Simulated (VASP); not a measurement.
Wanted: the native input for a VASP 6.6.1 run.

- Task: single point
- Functional: PBE
- Potentials or basis: VASP PAW PBE potentials, release 64 (S, Au)
- Cutoff: 520 eV
- k mesh: 4 × 4 × 2
- Occupations: gaussian, width 0.1 eV
- Spin: no spin polarisation
- Dipole correction: no
- Further INCAR settings: ALGO = Normal; EDIFF = 1e-06; NBANDS = 61

The structure of Au4S lies in POSCAR:

```
Au4S
1.0
   -0.0004837112      4.6934274050     -0.0002478589
   -0.0007876528     -0.0002495363      4.6964676046
    9.3608861986     -0.0007214492     -0.0016342779
S Au
2 8
Direct
    0.0002595076     -0.0000578710      0.4999998560
   -0.0004034284     -0.0000097046      0.9999876557
    0.2909224785      0.2909022189      0.1454919556
    0.2912005488      0.2917028703      0.6452781434
    0.7092675958      0.2909888334      0.3544992445
    0.7085532903      0.2916298983      0.8547580181
    0.2915153674      0.7082815529      0.3548506261
    0.2911797601      0.7092731974      0.8545872085
    0.7084601494      0.7083590385      0.1451495028
    0.7090447305      0.7089299656      0.6453977895
```

The input as run:

INCAR

```
SYSTEM = Au4S
  PREC = Accurate
  ENCUT = 520
  EDIFF = 1E-6
  ISMEAR = 0
  SIGMA = 0.1
  LREAL = .False.
  LASPH = .True.
  NELM = 60
  ALGO = Normal
  ISIF = 2
  LWAVE = .False.
  LCHARG = .False.
  GGA = PE
  NBANDS = 61
```

KPOINTS

```
Automatic mesh
0
Gamma
  4 4 2
  0 0 0
```

Potentials or basis: VASP PAW PBE potentials, release 64 (S, Au).

Command:

```sh
$ cat potpaw_PBE.64/S/POTCAR potpaw_PBE.64/Au/POTCAR > POTCAR
$ mpirun -np 1 vasp_std > vasp.out
```

It gave:

```yaml
Pressure: -0.2 GPa
Largest_force: 0.005 eV/Å
Band_gap_on_the_k_mesh: 0.33 eV
```

Caveat: spin-orbit coupling is left out, which moves the levels of the heavy elements.

Wall time 2.1 min on 1 thread of Intel(R) Xeon(R) 6975P-C (Granite Rapids), on a shared host, peak memory 0.39 GiB.
